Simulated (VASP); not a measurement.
# CoP (Fm-3m) in VASP: further runs, part 2 of 2

VASP 6.6.1. The steps go on from the part before.

### Step 4. Electric field gradients, LDA, collinear spin, ferromagnetic start

INCAR

```
SYSTEM = CoP
PREC     = Accurate       ! precision mode
ENCUT    = 520            ! plane-wave cutoff, eV
EDIFF    = 1E-8           ! SCF threshold, eV
ISMEAR   = 0              ! smearing method
SIGMA    = 0.02           ! smearing width, eV
LREAL    = .FALSE.        ! projectors in reciprocal space
LASPH    = .TRUE.         ! aspherical terms in the spheres
NELM     = 150            ! most SCF steps
ALGO     = Fast           ! electronic algorithm
ISIF     = 2              ! what is computed and relaxed
LWAVE    = .FALSE.        ! write WAVECAR
LCHARG   = .FALSE.        ! write CHGCAR
ISPIN    = 2              ! spin polarisation
MAGMOM   = 2 0            ! initial moments
LORBIT   = 11             ! projections on sites
LMAXMIX  = 4              ! l up to which the mixer works
GGA      = CA             ! functional
LEFG     = .TRUE.
```

KPOINTS

```
Automatic mesh
0
G
  10 10 10
  0 0 0
```

POSCAR

```
CoP
1.0
    0.0000000000      2.3107900000      2.3107900000
    2.3107900000      0.0000000000      2.3107900000
    2.3107900000      2.3107900000      0.0000000000
Co P
1 1
Direct
    0.5000000000      0.5000000000      0.5000000000
    0.0000000000      0.0000000000      0.0000000000
```

Potentials or basis: VASP PAW LDA potentials, release 64 (Co, P).

Command:

```
cat potpaw_LDA.64/Co/POTCAR potpaw_LDA.64/P/POTCAR > POTCAR
mpirun -np 1 vasp_std > vasp.out
```

OUTCAR:

```text
SYSTEM = CoP
   PREC = Accurate
   ENCUT = 520
   EDIFF = 1E-8
   ISMEAR = 0
   LREAL = .FALSE.
   LASPH = .TRUE.
   NELM = 150
   ISIF = 2
   ISPIN = 2
   LORBIT = 11
   GGA = CA

 ion  position               nearest neighbor table
   1  0.500  0.500  0.500-   2 2.31   2 2.31   2 2.31   2 2.31   2 2.31   2 2.31
   2  0.000  0.000  0.000-   1 2.31   1 2.31   1 2.31   1 2.31   1 2.31   1 2.31

  LATTYP: Found a face centered cubic cell.
 ALAT       =     4.6215800000

  Lattice vectors:

 A1 = (   0.0000000000,   2.3107900000,   2.3107900000)
 A2 = (   2.3107900000,   0.0000000000,   2.3107900000)
 A3 = (   2.3107900000,   2.3107900000,   0.0000000000)

Analysis of symmetry for initial positions (statically):
=====================================================================
 Subroutine PRICEL returns:
 Original cell was already a primitive cell.

 Routine SETGRP: Setting up the symmetry group for a
 face centered cubic supercell.

 Subroutine GETGRP returns: Found 48 space group operations
 (whereof 48 operations were pure point group operations)
 out of a pool of 48 trial point group operations.

The static configuration has the point symmetry O_h .

Analysis of symmetry for dynamics (positions and initial velocities):
=====================================================================
 Subroutine PRICEL returns:
 Original cell was already a primitive cell.

 Routine SETGRP: Setting up the symmetry group for a
 face centered cubic supercell.

 Subroutine GETGRP returns: Found 48 space group operations
 (whereof 48 operations were pure point group operations)
 out of a pool of 48 trial point group operations.

The dynamic configuration has the point symmetry O_h .

Analysis of structural, dynamic, and magnetic symmetry:
=====================================================================
 Subroutine PRICEL returns:
 Original cell was already a primitive cell.

 Routine SETGRP: Setting up the symmetry group for a
 face centered cubic supercell.

 Subroutine GETGRP returns: Found 48 space group operations
 (whereof 48 operations were pure point group operations)
 out of a pool of 48 trial point group operations.

The overall configuration has the point symmetry O_h .

 Subroutine INISYM returns: Found 48 space group operations
 (whereof 48 operations are pure point group operations),
 and found     1 'primitive' translations

----------------------------------------------------------------------------------------

                                     Primitive cell

  volume of cell :      24.6781

  direct lattice vectors                    reciprocal lattice vectors
     0.000000000  2.310790000  2.310790000    -0.216376218  0.216376218  0.216376218
     2.310790000  0.000000000  2.310790000     0.216376218 -0.216376218  0.216376218
     2.310790000  2.310790000  0.000000000     0.216376218  0.216376218 -0.216376218

  length of vectors
     3.267950558  3.267950558  3.267950558     0.374774603  0.374774603  0.374774603

  position of ions in fractional coordinates (direct lattice)
     0.500000000  0.500000000  0.500000000
     0.000000000  0.000000000  0.000000000

  ion indices of the primitive-cell ions
   primitive index   ion index
                 1           1
[... 129 lines left out ...]
 fundamental gap:      0.0118325186
 Fermi energy:         9.8652935718

 spin component 1

 k-point     1 :       0.0000    0.0000    0.0000
  band No.  band energies     occupation
      1      -4.2236      1.00000
      2       7.8539      1.00000
      3       7.8540      1.00000
      4       7.9016      1.00000
      5       7.9016      1.00000
      6       7.9016      1.00000
      7      11.4580      0.00000
      8      11.4580      0.00000
      9      11.4580      0.00000
     10      19.5132      0.00000
     11      20.5416      0.00000
     12      20.5416      0.00000
[... 333 lines left out ...]
      1      -1.5039      1.00000
      2       4.4343      1.00000
      3       6.5276      1.00000
      4       7.3587      1.00000
      5       8.0055      1.00000
      6       8.6180      1.00000
      7       9.7392      1.00000
      8      10.1796      0.00000
      9      11.4446      0.00000
     10      14.2842      0.00000
     11      17.4869      0.00000
     12      22.9186      0.00000

 [... further k-points ...]

 spin component 2

 k-point     1 :       0.0000    0.0000    0.0000
  band No.  band energies     occupation
      1      -4.2236      1.00000
      2       7.8542      1.00000
      3       7.8542      1.00000
      4       7.9017      1.00000
      5       7.9017      1.00000
      6       7.9017      1.00000
      7      11.4581      0.00000
      8      11.4581      0.00000
      9      11.4581      0.00000
     10      19.5132      0.00000
     11      20.5417      0.00000
     12      20.5417      0.00000
[... 333 lines left out ...]
      1      -1.5038      1.00000
      2       4.4344      1.00000
      3       6.5277      1.00000
      4       7.3589      1.00000
      5       8.0057      1.00000
      6       8.6182      1.00000
      7       9.7393      1.00000
      8      10.1797      0.00000
      9      11.4449      0.00000
     10      14.2843      0.00000
     11      17.4870      0.00000
     12      22.9192      0.00000

 [... further k-points ...]
[... 5 lines left out ...]
  --------------------------------------------------------------------------------------
  -------------------------------------------------------------------------------------
  Total       -1.7229530     -1.7229530     -1.7229530      0.0000000      0.0000000     -0.0000000
  in kB     -111.8594269   -111.8594269   -111.8594269      0.0000000      0.0000000     -0.0000000
  external PRESSURE =    -111.8594269 kB  Pullay stress =       0.0000000 kB

 VOLUME and BASIS-vectors are now :
 -----------------------------------------------------------------------------
  energy-cutoff  :      520.00
  volume of cell :       24.68
      direct lattice vectors                 reciprocal lattice vectors
     0.000000000  2.310790000  2.310790000    -0.216376218  0.216376218  0.216376218
     2.310790000  0.000000000  2.310790000     0.216376218 -0.216376218  0.216376218
     2.310790000  2.310790000  0.000000000     0.216376218  0.216376218 -0.216376218

 POSITION                                       TOTAL-FORCE (eV/Angst)
 -----------------------------------------------------------------------------------
      2.31079      2.31079      2.31079        -0.000000     -0.000000      0.000000
      0.00000      0.00000      0.00000         0.000000      0.000000     -0.000000
 -----------------------------------------------------------------------------------
    total drift:                                0.000000     -0.000000      0.000000

  FREE ENERGIE OF THE ION-ELECTRON SYSTEM (eV)
  ---------------------------------------------------
  free  energy   TOTEN  =       -14.4867373785 eV

  energy  without entropy=      -14.4860462123  energy(sigma->0) =      -14.48639180

 Electric field gradients (V/A^2)
---------------------------------------------------------------------
 ion       V_xx      V_yy      V_zz      V_xy      V_xz      V_yz
---------------------------------------------------------------------
   1      -0.000     0.000     0.000    -0.001    -0.001    -0.001
   2       0.000     0.000    -0.000     0.000     0.000     0.000
---------------------------------------------------------------------

 Electric field gradients after diagonalization (V/A^2)
 (convention: |V_zz| > |V_xx| > |V_yy|)
----------------------------------------------------------------------
 ion       V_xx      V_yy      V_zz     asymmetry (V_yy - V_xx)/ V_zz
----------------------------------------------------------------------
   1       0.001     0.001    -0.002       0.000
   2      -0.000    -0.000     0.000       0.000
----------------------------------------------------------------------

           NMR quadrupolar parameters

 Cq : quadrupolar parameter    Cq=e*Q*V_zz/h
 eta: asymmetry parameters     (V_yy - V_xx)/ V_zz
 Q  : nuclear electric quadrupole moment in mb (millibarn)
----------------------------------------------------------------------
 ion       Cq(MHz)       eta       Q (mb)
----------------------------------------------------------------------
   1      -0.000       0.000       1.000
   2       0.000       0.000       1.000
----------------------------------------------------------------------

 total charge

# of ion       s       p       d       tot
------------------------------------------
    1        0.475   0.473   7.536   8.483
    2        1.041   1.408   0.000   2.449
--------------------------------------------------
tot          1.515   1.881   7.536  10.932

 magnetization (x)

# of ion       s       p       d       tot
------------------------------------------
    1        0.000   0.000   0.000   0.000
    2        0.000   0.000   0.000   0.000
--------------------------------------------------
tot          0.000   0.000   0.000   0.000
```

It took 1.8 min on 1 thread of AMD EPYC 7R43 (Zen 3), shared host; peak memory 0.11 GiB.

What came out:

- Free energy: -14.4867 eV
- Pressure: -11.2 GPa
- Band gap on the k mesh: none (metal or under the smearing width)
- Net moment: 0.00 μB per cell
- Valence electrons inside the program's atomic spheres: Co 8.48; P 2.45

Electric field gradients, principal values (V/Å²):
| atom | Vxx | Vyy | Vzz |
| --- | --- | --- | --- |
| 1 Co | 0.001 | 0.001 | -0.002 |
| 2 P | 0.000 | 0.000 | 0.000 |

Caveat: the starting moments collapsed, and a magnetic state may lie lower.

### Step 5. Core levels, LDA, collinear spin, ferromagnetic start

INCAR, as its differences from that of step 4:

```diff
@@ -3,3 +3,3 @@
 ENCUT    = 520            ! plane-wave cutoff, eV
-EDIFF    = 1E-8           ! SCF threshold, eV
+EDIFF    = 1E-7           ! SCF threshold, eV
 ISMEAR   = 0              ! smearing method
@@ -18,2 +18,2 @@
 GGA      = CA             ! functional
-LEFG     = .TRUE.
+ICORELEVEL= 1
```

KPOINTS is that of step 4.

POSCAR is that of step 4.

Potentials or basis: VASP PAW LDA potentials, release 64 (Co, P).

Command:

```
cat potpaw_LDA.64/Co/POTCAR potpaw_LDA.64/P/POTCAR > POTCAR
mpirun -np 1 vasp_std > vasp.out
```

OUTCAR:

```text
SYSTEM = CoP
   PREC = Accurate
   ENCUT = 520
   EDIFF = 1E-7
   ISMEAR = 0
   LREAL = .FALSE.
   LASPH = .TRUE.
   NELM = 150
   ISIF = 2
   ISPIN = 2
   LORBIT = 11
   GGA = CA

 ion  position               nearest neighbor table
   1  0.500  0.500  0.500-   2 2.31   2 2.31   2 2.31   2 2.31   2 2.31   2 2.31
   2  0.000  0.000  0.000-   1 2.31   1 2.31   1 2.31   1 2.31   1 2.31   1 2.31

  LATTYP: Found a face centered cubic cell.
 ALAT       =     4.6215800000

  Lattice vectors:

 A1 = (   0.0000000000,   2.3107900000,   2.3107900000)
 A2 = (   2.3107900000,   0.0000000000,   2.3107900000)
 A3 = (   2.3107900000,   2.3107900000,   0.0000000000)

[... 868 lines left out ...]

 VOLUME and BASIS-vectors are now :
 -----------------------------------------------------------------------------
  energy-cutoff  :      520.00
  volume of cell :       24.68
      direct lattice vectors                 reciprocal lattice vectors
     0.000000000  2.310790000  2.310790000    -0.216376218  0.216376218  0.216376218
     2.310790000  0.000000000  2.310790000     0.216376218 -0.216376218  0.216376218
     2.310790000  2.310790000  0.000000000     0.216376218  0.216376218 -0.216376218

 POSITION                                       TOTAL-FORCE (eV/Angst)
 -----------------------------------------------------------------------------------
      2.31079      2.31079      2.31079         0.000000      0.000000     -0.000000
      0.00000      0.00000      0.00000        -0.000000     -0.000000      0.000000
 -----------------------------------------------------------------------------------
    total drift:                                0.000000     -0.000000      0.000000

  FREE ENERGIE OF THE ION-ELECTRON SYSTEM (eV)
  ---------------------------------------------------
  free  energy   TOTEN  =       -14.4867379916 eV

  energy  without entropy=      -14.4860498442  energy(sigma->0) =      -14.48639392

 total charge

# of ion       s       p       d       tot
------------------------------------------
    1        0.475   0.473   7.536   8.483
    2        1.041   1.408   0.000   2.449
--------------------------------------------------
tot          1.515   1.881   7.536  10.932

 magnetization (x)

# of ion       s       p       d       tot
------------------------------------------
    1        0.000   0.000   0.005   0.005
    2        0.000   0.000   0.000   0.000
--------------------------------------------------
tot          0.000   0.001   0.005   0.006
```

stdout:

```text
POSCAR found type information on POSCAR CoP
 POSCAR found :  2 types and       2 ions
 scaLAPACK will be used
 LDA part: xc-table for (Slater(with rela. corr.)+CA(PZ))
 , standard interpolation
 POSCAR, INCAR and KPOINTS ok, starting setup
 FFT: planning ... GRIDC
 FFT: planning ... GRID_SOFT
 FFT: planning ... GRID
 WAVECAR not read
 entering main loop
```

It took 72 s on 1 thread of AMD EPYC 7R43 (Zen 3), shared host; peak memory 0.1 GiB.

Results:

```yaml
Free_energy: -14.4867 eV
Pressure: -11.2 GPa
Band_gap_on_the_k_mesh: none (metal or under the smearing width)
Net_moment: 0.01 μB per cell
Valence_electrons_inside_the_program's_atomic_spheres: Co 8.48; P 2.45
```

Core levels (eV, on the scale of the bands):
| atom | levels |
| --- | --- |
| 1 Co | 1s -7538.2, 2s -877.7, 2p -751.0, 3s -83.8, 3p -47.7 |
| 2 P | 1s -2057.6, 2s -157.8, 2p -109.3 |

Caveat: the starting moments collapsed, and a magnetic state may lie lower.
